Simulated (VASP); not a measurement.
Level of theory: vdW-DF2, VASP's PBE PAW potentials (set 64) (plane waves; VASP 6.6.1).

A VASP calculation is set up with these files.

### KPOINTS
```
Regular mesh
0
gamma
6 6 3
0 0 0
```

### INCAR
```
# general
SYSTEM  =Mg3Sb2
PREC    =Accurate
ENCUT   =520
LREAL   =.FALSE.
LASPH   =.TRUE.

# electronic loop
EDIFF   =1E-7
NELM    =100
ALGO    =Normal
LMAXMIX =4

# smearing
ISMEAR  =0
SIGMA   =0.05

# functional
GGA     =ML
LUSE_VDW=.TRUE.
AGGAC   =0.0
ZAB_VDW =-1.8867

# ions
IBRION  =2
NSW     =30
ISIF    =4
EDIFFG  =-0.01

# output
LWAVE   =.FALSE.
LCHARG  =.FALSE.
```

### POSCAR
```
Mg3Sb2
1
    2.2890692081    -3.9647843375     0.0000000000
    2.2890692081     3.9647843375     0.0000000000
    0.0000000000     0.0000000000     7.3515609557
Mg Sb
3 2
Direct
  0.0000000000   0.0000000000   0.0000000000
  0.3333330000   0.6666670000   0.6311496480
  0.6666670000   0.3333330000   0.3688503520
  0.3333330000   0.6666670000   0.2316527614
  0.6666670000   0.3333330000   0.7683472386
```

POTCAR, in this order: Mg Sb (PBE.64 set). Program: vasp_std.

What VASP printed:

OSZICAR:
```
       N       E                     dE             d eps       ncg     rms          rms(c)
DAV:   1     0.630161298560E+02    0.63016E+02   -0.52411E+03   408   0.101E+03
DAV:   2    -0.984682023107E+00   -0.64001E+02   -0.59858E+02   536   0.144E+02
DAV:   3    -0.521753933554E+01   -0.42329E+01   -0.41575E+01   512   0.394E+01
DAV:   4    -0.529200887907E+01   -0.74470E-01   -0.74392E-01   492   0.582E+00
DAV:   5    -0.529317647448E+01   -0.11676E-02   -0.11675E-02   504   0.874E-01    0.488E+00
DAV:   6    -0.462023763134E+01    0.67294E+00   -0.12147E+00   464   0.556E+00    0.280E+00
DAV:   7    -0.456279870593E+01    0.57439E-01   -0.65718E-01   488   0.452E+00    0.111E+00
DAV:   8    -0.458035951337E+01   -0.17561E-01   -0.54331E-02   440   0.196E+00    0.139E-01
DAV:   9    -0.458039942124E+01   -0.39908E-04   -0.64250E-04   516   0.217E-01    0.508E-02
DAV:  10    -0.458079153745E+01   -0.39212E-03   -0.84147E-04   424   0.297E-01    0.121E-02
DAV:  11    -0.458081276798E+01   -0.21231E-04   -0.50858E-05   484   0.696E-02    0.405E-03
DAV:  12    -0.458081943737E+01   -0.66694E-05   -0.11275E-05   448   0.381E-02    0.168E-03
DAV:  13    -0.458082041027E+01   -0.97290E-06   -0.20208E-06   460   0.160E-02    0.155E-03
DAV:  14    -0.458082020164E+01    0.20863E-06   -0.21622E-07   436   0.425E-03    0.729E-04
DAV:  15    -0.458082029329E+01   -0.91647E-07   -0.25975E-08   256   0.165E-03
   1 F= -.45808203E+01 E0= -.45808201E+01  d E =-.458082E+01
       N       E                     dE             d eps       ncg     rms          rms(c)
DAV:   1    -0.458260828978E+01   -0.17881E-02   -0.32632E-02   424   0.117E+00    0.296E-02
DAV:   2    -0.458271116865E+01   -0.10288E-03   -0.15531E-03   452   0.240E-01    0.131E-02
DAV:   3    -0.458270058913E+01    0.10580E-04   -0.44913E-05   476   0.485E-02    0.514E-03
DAV:   4    -0.458270108631E+01   -0.49718E-06   -0.87123E-06   472   0.189E-02    0.268E-03
DAV:   5    -0.458270102006E+01    0.66254E-07   -0.84841E-07   468   0.730E-03
   2 F= -.45827010E+01 E0= -.45827007E+01  d E =-.188073E-02
       N       E                     dE             d eps       ncg     rms          rms(c)
DAV:   1    -0.458399034543E+01   -0.12893E-02   -0.18019E-01   424   0.276E+00    0.679E-02
DAV:   2    -0.458457148433E+01   -0.58114E-03   -0.85854E-03   452   0.563E-01    0.311E-02
DAV:   3    -0.458451802257E+01    0.53462E-04   -0.24466E-04   468   0.114E-01    0.123E-02
DAV:   4    -0.458452206000E+01   -0.40374E-05   -0.48085E-05   460   0.443E-02    0.649E-03
DAV:   5    -0.458452289481E+01   -0.83481E-06   -0.48181E-06   464   0.175E-02    0.126E-03
DAV:   6    -0.458452315809E+01   -0.26328E-06   -0.41837E-07   444   0.491E-03    0.700E-04
DAV:   7    -0.458452327574E+01   -0.11765E-06   -0.84692E-08   240   0.258E-03    0.307E-04
DAV:   8    -0.458452331356E+01   -0.37816E-07   -0.24837E-08   220   0.156E-03
   3 F= -.45845233E+01 E0= -.45845226E+01  d E =-.370302E-02
       N       E                     dE             d eps       ncg     rms          rms(c)
DAV:   1    -0.458461328986E+01   -0.90014E-04   -0.55184E-04   412   0.159E-01    0.725E-03
DAV:   2    -0.458461313304E+01    0.15682E-06   -0.18521E-05   484   0.298E-02    0.387E-03
DAV:   3    -0.458461237259E+01    0.76045E-06   -0.18294E-06   476   0.870E-03    0.134E-03
DAV:   4    -0.458461237777E+01   -0.51795E-08   -0.36425E-07   468   0.390E-03
   4 F= -.45846124E+01 E0= -.45846117E+01  d E =-.890642E-04
       N       E                     dE             d eps       ncg     rms          rms(c)
DAV:   1    -0.458465841492E+01   -0.46042E-04   -0.44840E-03   412   0.453E-01    0.208E-02
DAV:   2    -0.458465845933E+01   -0.44407E-07   -0.15038E-04   480   0.850E-02    0.111E-02
DAV:   3    -0.458465355338E+01    0.49059E-05   -0.14938E-05   476   0.250E-02    0.384E-03
DAV:   4    -0.458465364889E+01   -0.95507E-07   -0.29917E-06   488   0.113E-02    0.105E-03
DAV:   5    -0.458465381734E+01   -0.16845E-06   -0.24313E-07   384   0.397E-03    0.561E-04
DAV:   6    -0.458465387009E+01   -0.52749E-07   -0.63007E-08   232   0.246E-03
   5 F= -.45846539E+01 E0= -.45846532E+01  d E =-.130557E-03
       N       E                     dE             d eps       ncg     rms          rms(c)
DAV:   1    -0.458467557301E+01   -0.21756E-04   -0.59875E-04   408   0.166E-01    0.757E-03
DAV:   2    -0.458467581399E+01   -0.24098E-06   -0.20121E-05   480   0.310E-02    0.403E-03
DAV:   3    -0.458467541770E+01    0.39629E-06   -0.19629E-06   476   0.901E-03    0.141E-03
DAV:   4    -0.458467542456E+01   -0.68616E-08   -0.39642E-07   468   0.405E-03
   6 F= -.45846754E+01 E0= -.45846748E+01  d E =-.152111E-03
```

File OUTCAR:
```
------------------------ aborting loop because EDIFF is reached ----------------------------------------
  FORCE on cell =-STRESS in cart. coord.  units (eV):
  Direction    XX          YY          ZZ          XY          YZ          ZX
  --------------------------------------------------------------------------------------
  Total        1.9978801      1.9978803      2.0692183      0.0000000     -0.0000000      0.0000000
  in kB       23.9878844     23.9878871     24.8444185      0.0000000     -0.0000000      0.0000000
  external PRESSURE =      24.2733966 kB  Pullay stress =       0.0000000 kB
  volume of cell :      133.44
      direct lattice vectors                 reciprocal lattice vectors
     2.291129210 -3.968352420  0.000000000     0.218233000 -0.125996874  0.000000000
     2.291129210  3.968352420 -0.000000000     0.218233000  0.125996874 -0.000000000
     0.000000000  0.000000000  7.338346916     0.000000000  0.000000000  0.136270472
 POSITION                                       TOTAL-FORCE (eV/Angst)
 -----------------------------------------------------------------------------------
      0.00000      0.00000      0.00000         0.000000     -0.000000     -0.000000
      2.29113      1.32279      4.62216         0.000000     -0.000000     -0.003630
      2.29113     -1.32279      2.71619        -0.000000      0.000000      0.003630
      2.29113      1.32279      1.67588         0.000000      0.000000     -0.002112
      2.29113     -1.32279      5.66246        -0.000000     -0.000000      0.002112
 -----------------------------------------------------------------------------------
    total drift:                               -0.000000     -0.000000      0.000000
  FREE ENERGIE OF THE ION-ELECTRON SYSTEM (eV)
  ---------------------------------------------------
  free  energy   TOTEN  =        -4.5846754246 eV

  energy  without entropy=       -4.5846741203  energy(sigma->0) =       -4.58467477

 reached required accuracy - stopping structural energy minimisation
```
(Selected blocks of OUTCAR.)

### CONTCAR
```
Mg3Sb2
   1.00000000000000
     2.2911292098036591   -3.9683524203746070    0.0000000000000000
     2.2911292098036591    3.9683524203746070   -0.0000000000000000
     0.0000000000000000    0.0000000000000001    7.3383469156286818
  Mg              Sb
     3     2
Direct
     0.0000000000000000    0.0000000000000000    0.0000000000000000
     0.3333330000000032    0.6666669999999968    0.6298637391389047
     0.6666669999999968    0.3333330000000032    0.3701362608610955
     0.3333330000000032    0.6666669999999968    0.2283734154894018
     0.6666669999999968    0.3333330000000032    0.7716265845105982
```

The compound is Mg3Sb2 in the a-la2o3 structure. This cell is one point of a volume scan, at 0.94 of the reference volume. Symmetry was kept, so distortions that lower it aren't found.
